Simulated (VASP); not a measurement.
Computed with PBEsol GGA, VASP's PBE PAW potentials (set 64) (plane waves; VASP).

A VASP calculation is set up with these files.

File KPOINTS:
```
kpoints
0
G
9 9 9
```

### INCAR
```
LWAVE = .FALSE.
NEDOS = 1001   ! DOS grid
LREAL = .FALSE.
SIGMA = 0.01
LMAXMIX = 4   ! l cut-off of mixed one-centre charges
ENCUT = 400
CSHIFT = 0.1
SYSTEM = Mg2Ge
PREC = Accurate
LOPTICS = .TRUE.
NELM = 100   ! most electronic steps
GGA = PS   ! PBEsol
LCHARG = .FALSE.
ALGO = Normal   ! blocked Davidson
LASPH = .TRUE.
EDIFF = 1E-7   ! SCF stop (eV)
ISMEAR = 0
NBANDS = 39
```

POSCAR:
```
Mg2Ge
4.4928590
  0.0000000000   0.7071067395   0.7071067395
  0.7071067395   0.0000000000   0.7071067395
  0.7071067395   0.7071067395   0.0000000000
Mg Ge
2 1
Direct
  0.2500000000   0.2500000000   0.2500000000
  0.7500000000   0.7500000000   0.7500000000
  0.0000000000   1.0000000000   0.0000000000
```

POTCAR, in this order: Mg Ge_d (PBE.64 set). Program: vasp_std.

Output

### OSZICAR
```
       N       E                     dE             d eps       ncg     rms          rms(c)
DAV:   1     0.135821134224E+03    0.13582E+03   -0.51349E+03  3854   0.677E+02
DAV:   2     0.991677022810E+01   -0.12590E+03   -0.11449E+03  2943   0.337E+02
DAV:   3    -0.917039342269E+01   -0.19087E+02   -0.18883E+02  3173   0.465E+01
DAV:   4    -0.976371380253E+01   -0.59332E+00   -0.59299E+00  3258   0.860E+00
DAV:   5    -0.977092470623E+01   -0.72109E-02   -0.72107E-02  3110   0.107E+00    0.332E+00
DAV:   6    -0.934053731519E+01    0.43039E+00   -0.15787E-01  4048   0.127E+00    0.174E+00
DAV:   7    -0.924501260789E+01    0.95525E-01   -0.92867E-02  3104   0.130E+00    0.478E-01
DAV:   8    -0.924383741333E+01    0.11752E-02   -0.11156E-02  4043   0.630E-01    0.156E-01
DAV:   9    -0.924367883689E+01    0.15858E-03   -0.27891E-04  3292   0.101E-01    0.352E-02
DAV:  10    -0.924366295116E+01    0.15886E-04   -0.36869E-05  4029   0.554E-02    0.106E-02
DAV:  11    -0.924366558890E+01   -0.26377E-05   -0.20408E-06  3122   0.606E-03    0.237E-03
DAV:  12    -0.924366578560E+01   -0.19670E-06   -0.11422E-07  3351   0.120E-03    0.113E-03
DAV:  13    -0.924366568212E+01    0.10348E-06   -0.28457E-08  2191   0.568E-04    0.151E-04
DAV:  14    -0.924366566884E+01    0.13274E-07   -0.19865E-09  1911   0.168E-04
   1 F= -.92436657E+01 E0= -.92436657E+01  d E =-.966515E-16
 imaginary and real dielectric function
```

OUTCAR:
```
------------------------ aborting loop because EDIFF is reached ----------------------------------------
  FORCE on cell =-STRESS in cart. coord.  units (eV):
  Direction    XX          YY          ZZ          XY          YZ          ZX
  --------------------------------------------------------------------------------------
  Total        0.0188331      0.0188331      0.0188331     -0.0000000      0.0000000     -0.0000000
  in kB        0.4705210      0.4705210      0.4705210     -0.0000000      0.0000000     -0.0000000
  external PRESSURE =       0.4705210 kB  Pullay stress =       0.0000000 kB
  volume of cell :       64.13
      direct lattice vectors                 reciprocal lattice vectors
     0.000000000  3.176930878  3.176930878    -0.157384601  0.157384601  0.157384601
     3.176930878  0.000000000  3.176930878     0.157384601 -0.157384601  0.157384601
     3.176930878  3.176930878  0.000000000     0.157384601  0.157384601 -0.157384601
  FREE ENERGIE OF THE ION-ELECTRON SYSTEM (eV)
  ---------------------------------------------------
  free  energy   TOTEN  =        -9.2436656688 eV

  energy  without entropy=       -9.2436656688  energy(sigma->0) =       -9.24366567

 plasma frequency squared (from intraband transitions) (eV^2)
  --------------------------------------------------------------------------------------
       0.000       0.000      -0.000
       0.000       0.000       0.000
      -0.000       0.000       0.000

 plasma frequency squared (from interband transitions, int dw w eps(2)(w)) (eV^2)
  --------------------------------------------------------------------------------------
     191.416       0.000      -0.000      -0.000       0.000       0.000
      -0.000       0.000     191.416       0.000      -0.000       0.000
       0.000      -0.000      -0.000      -0.000     191.416       0.000
```
(Selected blocks of OUTCAR.)

File OUTCAR:
```
 val. band max:        3.5235258819   @ k =   0.0000   0.0000   0.0000

 cond. band min:       3.6841472759   @ k =   0.4444   0.4444   0.0000


 Fermi energy:         3.5747125030

 k-point     1 :       0.0000    0.0000    0.0000
  band No.  band energies     occupation
      1     -20.1024      2.00000
      2     -20.1024      2.00000
      3     -20.1024      2.00000
      4     -20.0833      2.00000
      5     -20.0833      2.00000
      6      -6.2911      2.00000
      7       3.5235      2.00000
      8       3.5235      2.00000
      9       3.5235      2.00000
     10       4.5882      0.00000
     11       6.3779      0.00000
     12       6.3779      0.00000
     13       6.3779      0.00000
     14       9.6597      0.00000
     15       9.6597      0.00000
     16       9.8274      0.00000
     17      10.6197      0.00000
     18      10.6197      0.00000
     19      10.6197      0.00000
     20      14.4046      0.00000
     21      21.8042      0.00000
     22      21.8042      0.00000
     23      21.8042      0.00000
     24      22.7314      0.00000
     25      22.7314      0.00000
     26      22.7314      0.00000
     27      23.9477      0.00000
     28      23.9477      0.00000
     29      24.5282      0.00000
     30      24.5282      0.00000
     31      24.5282      0.00000
     32      29.1935      0.00000
     33      29.1935      0.00000
     34      31.5038      0.00000
     35      31.5038      0.00000
     36      31.5038      0.00000
     37      33.5852      0.00000
     38      33.7548      0.00000
     39      33.7548      0.00000

 k-point     2 :       0.1111    0.0000    0.0000
  band No.  band energies     occupation
      1     -20.1022      2.00000
      2     -20.1021      2.00000
      3     -20.1021      2.00000
      4     -20.0832      2.00000
      5     -20.0832      2.00000
      6      -6.1870      2.00000
      7       2.3617      2.00000
      8       3.3951      2.00000
      9       3.3951      2.00000
...
```

The dielectric response may not be converged in the k-mesh; for small gaps it tends to come out too large.

The compound is Mg2Ge in the antifluorite structure. It was relaxed first.
